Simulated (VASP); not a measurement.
Calculation: TPSS meta-GGA, VASP's PBE PAW potentials (set 64) (plane waves; VASP).

The input files of a VASP run:

File POSCAR:
```
AlB2
1.0
  1.4847479675  -2.5716584603   0.0000000000
  1.4847479675   2.5716584603   0.0000000000
  0.0000000000   0.0000000000   3.2438490892
Al B
1 2
Cartesian
  0.0000000000   0.0000000000   3.2438490892
  1.4847479675   0.8572212012   1.6219245446
  1.4847479675  -0.8572212012   1.6219245446
```

### INCAR
```
# general
SYSTEM  = AlB2
PREC    = Accurate
ENCUT   = 520
LREAL   = .False.
LASPH   = .True.   # aspherical one-centre terms

# electronic loop
EDIFF   = 1E-7   # SCF stop (eV)
NELM    = 100
ALGO    = Normal   # blocked Davidson
LMIXTAU = .True.

# smearing
ISMEAR  = 1   # Methfessel-Paxton
SIGMA   = 0.1   # width (eV)

# functional
METAGGA = TPSS

# ions
IBRION  = 2   # conjugate gradients
NSW     = 30   # most ionic steps
ISIF    = 4
EDIFFG  = -0.01

# output
LWAVE   = .False.
LCHARG  = .False.
```

### KPOINTS
```
Automatic mesh
0
Gamma
12 12 9
0 0 0
```

POTCAR, in this order: Al B (PBE.64 set). Program: vasp_std.

The run wrote:

File OSZICAR:
```
       N       E                     dE             d eps       ncg     rms          rms(c)
DAV:   1     0.477008791935E+02    0.47701E+02   -0.54614E+03  2280   0.154E+03
DAV:   2    -0.388932527777E+01   -0.51590E+02   -0.50468E+02  2680   0.293E+02
DAV:   3    -0.717814519989E+01   -0.32888E+01   -0.30862E+01  2784   0.864E+01
DAV:   4    -0.729060460310E+01   -0.11246E+00   -0.11251E+00  2944   0.154E+01
DAV:   5    -0.729305649208E+01   -0.24519E-02   -0.24516E-02  2856   0.220E+00    0.614E+00
DAV:   6    -0.942606794936E+06   -0.94260E+06   -0.97795E+06  1704   0.115E+07    0.163E+01
DAV:   7    -0.233911366979E+02    0.94258E+06   -0.10335E+03  1640   0.102E+02    0.309E+00
DAV:   8    -0.236731018089E+02   -0.28197E+00   -0.20763E-01  2480   0.571E+00    0.235E+00
DAV:   9    -0.237134521046E+02   -0.40350E-01   -0.56020E-01  1936   0.694E+00    0.239E+00
DAV:  10    -0.237876532084E+02   -0.74201E-01   -0.81715E-02  1688   0.390E+00    0.160E+00
DAV:  11    -0.238173372798E+02   -0.29684E-01   -0.44842E-02  2016   0.126E+00    0.803E-01
DAV:  12    -0.238161982915E+02    0.11390E-02   -0.43800E-03  1752   0.745E-01    0.823E-01
DAV:  13    -0.238167318236E+02   -0.53353E-03   -0.30449E-04  2120   0.270E-01    0.724E-01
DAV:  14    -0.238211269414E+02   -0.43951E-02   -0.17580E-03  1720   0.305E-01    0.337E-01
DAV:  15    -0.238217274533E+02   -0.60051E-03   -0.82599E-05  2120   0.111E-01    0.249E-01
DAV:  16    -0.238218995084E+02   -0.17206E-03   -0.75227E-06  1968   0.337E-02    0.162E-01
DAV:  17    -0.238220719394E+02   -0.17243E-03   -0.19241E-05  1752   0.513E-02    0.319E-02
DAV:  18    -0.238220861964E+02   -0.14257E-04   -0.22340E-06  2064   0.187E-02    0.105E-02
DAV:  19    -0.238220877825E+02   -0.15861E-05   -0.86553E-07  2064   0.817E-03    0.122E-03
DAV:  20    -0.238220878770E+02   -0.94494E-07   -0.17869E-07  1608   0.584E-03
   1 F= -.23822088E+02 E0= -.23822053E+02  d E =-.238221E+02
       N       E                     dE             d eps       ncg     rms          rms(c)
DAV:   1    -0.238232956776E+02   -0.12079E-02   -0.26503E-02  2168   0.145E+00    0.107E-01
DAV:   2    -0.238226670277E+02    0.62865E-03   -0.13651E-03  1928   0.263E-01    0.523E-02
DAV:   3    -0.238226256711E+02    0.41357E-04   -0.53773E-04  1928   0.150E-01    0.180E-02
DAV:   4    -0.238226090065E+02    0.16665E-04   -0.34215E-05  1824   0.550E-02    0.778E-03
DAV:   5    -0.238226134201E+02   -0.44137E-05   -0.42671E-05  1728   0.610E-02    0.516E-03
DAV:   6    -0.238226243243E+02   -0.10904E-04   -0.14539E-05  1640   0.337E-02    0.183E-03
DAV:   7    -0.238226244436E+02   -0.11928E-06   -0.17999E-06  1720   0.117E-02    0.101E-03
DAV:   8    -0.238226250281E+02   -0.58446E-06   -0.46222E-07  1664   0.629E-03    0.196E-04
DAV:   9    -0.238226249993E+02    0.28755E-07   -0.13467E-08   864   0.145E-03
   2 F= -.23822625E+02 E0= -.23822443E+02  d E =-.537122E-03
       N       E                     dE             d eps       ncg     rms          rms(c)
DAV:   1    -0.238228591979E+02   -0.23417E-03   -0.27000E-03  2184   0.461E-01    0.339E-02
DAV:   2    -0.238227935539E+02    0.65644E-04   -0.14265E-04  1904   0.846E-02    0.165E-02
DAV:   3    -0.238227891984E+02    0.43555E-05   -0.56535E-05  1968   0.484E-02    0.556E-03
DAV:   4    -0.238227876624E+02    0.15361E-05   -0.35114E-06  1800   0.175E-02    0.247E-03
DAV:   5    -0.238227884833E+02   -0.82095E-06   -0.43025E-06  1728   0.191E-02    0.162E-03
DAV:   6    -0.238227894097E+02   -0.92642E-06   -0.14214E-06  1640   0.104E-02    0.557E-04
DAV:   7    -0.238227894855E+02   -0.75791E-07   -0.15107E-07   928   0.339E-03
   3 F= -.23822789E+02 E0= -.23822675E+02  d E =-.701609E-03
```

**OUTCAR**
```
------------------------ aborting loop because EDIFF is reached ----------------------------------------
  FORCE on cell =-STRESS in cart. coord.  units (eV):
  Direction    XX          YY          ZZ          XY          YZ          ZX
  --------------------------------------------------------------------------------------
  Total        0.9002050      0.9002046      0.9026574      0.0000000     -0.0000000     -0.0000000
  in kB       58.2230989     58.2230778     58.3817159      0.0000000     -0.0000000     -0.0000000
  external PRESSURE =      58.2759642 kB  Pullay stress =       0.0000000 kB
  volume of cell :       24.77
      direct lattice vectors                 reciprocal lattice vectors
     1.487100517 -2.575733184 -0.000000000     0.336224750 -0.194119485 -0.000000000
     1.487100517  2.575733184  0.000000000     0.336224750  0.194119485 -0.000000000
     0.000000000  0.000000000  3.233593871     0.000000000 -0.000000000  0.309253431
 POSITION                                       TOTAL-FORCE (eV/Angst)
 -----------------------------------------------------------------------------------
      0.00000     -0.00000      3.23359         0.000000      0.000000      0.000000
      1.48710      0.85858      1.61680         0.000000     -0.000000      0.000000
      1.48710     -0.85858      1.61680        -0.000000      0.000000      0.000000
 -----------------------------------------------------------------------------------
    total drift:                                0.000000     -0.000000      0.000000
  FREE ENERGIE OF THE ION-ELECTRON SYSTEM (eV)
  ---------------------------------------------------
  free  energy   TOTEN  =       -23.8227894855 eV

  energy  without entropy=      -23.8224463363  energy(sigma->0) =      -23.82267510

 reached required accuracy - stopping structural energy minimisation
```
(Selected blocks of OUTCAR.)

### CONTCAR
```
AlB2
   1.00000000000000
     1.4871005172120280   -2.5757331844014821   -0.0000000000000000
     1.4871005172120280    2.5757331844014821    0.0000000000000000
     0.0000000000000000    0.0000000000000000    3.2335938713360584
  Al              B
     1     2
Direct
     0.0000000000000000    0.0000000000000000    1.0000000000000000
     0.3333330000000032    0.6666669999999968    0.5000000000000000
     0.6666669999999968    0.3333330000000032    0.5000000000000000
```

**OUTCAR**
```
 val. band max:       10.4871550732   @ k =   0.3333   0.2500   0.1111

 cond. band min:      10.4937343903   @ k =   0.2500   0.2500   0.4444


 Fermi energy:        10.4907392869

 k-point     1 :       0.0000    0.0000    0.0000
  band No.  band energies     occupation
      1      -5.7919      2.00000
      2       5.1126      2.00000
      3       8.8056      2.00000
      4       8.8057      2.00000
      5       9.7963      2.00000
      6      13.9581      0.00000
      7      13.9582      0.00000
      8      17.6200      0.00000

 k-point     2 :       0.0833    0.0000    0.0000
  band No.  band energies     occupation
      1      -5.6585      2.00000
      2       5.2484      2.00000
      3       8.0454      2.00000
      4       8.4090      2.00000
      5       9.9019      2.00000
      6      13.8623      0.00000
      7      14.6170      0.00000
      8      17.8396      0.00000

 k-point     3 :       0.1667    0.0000    0.0000
  band No.  band energies     occupation
      1      -5.2592      2.00000
      2       5.6542      2.00000
      3       6.3250      2.00000
      4       7.6003      2.00000
      5      10.2373      2.00198
      6      13.5010      0.00000
      7      16.1948      0.00000
      8      18.1851      0.00000

 k-point     4 :       0.2500    0.0000    0.0000
  band No.  band energies     occupation
      1      -4.5971      2.00000
      2       4.3330      2.00000
      3       6.3221      2.00000
      4       6.8038      2.00000
      5      10.7693     -0.00059
      6      13.0614      0.00000
      7      16.2537      0.00000
      8      17.9240      0.00000

 k-point     5 :       0.3333    0.0000    0.0000
  band No.  band energies     occupation
      1      -3.6775      2.00000
      2       2.3656      2.00000
      3       6.1836      2.00000
      4       7.2290      2.00000
      5      11.3717     -0.00000
      6      12.8313      0.00000
      7      14.2465      0.00000
...
```

The compound is AlB2 in the AlB2 type structure. This cell is one point of a volume scan, at 0.97 of the reference volume. Symmetry was kept, so distortions that lower it aren't found. The electron count is odd and the run is not spin-polarised, which forces a metal.
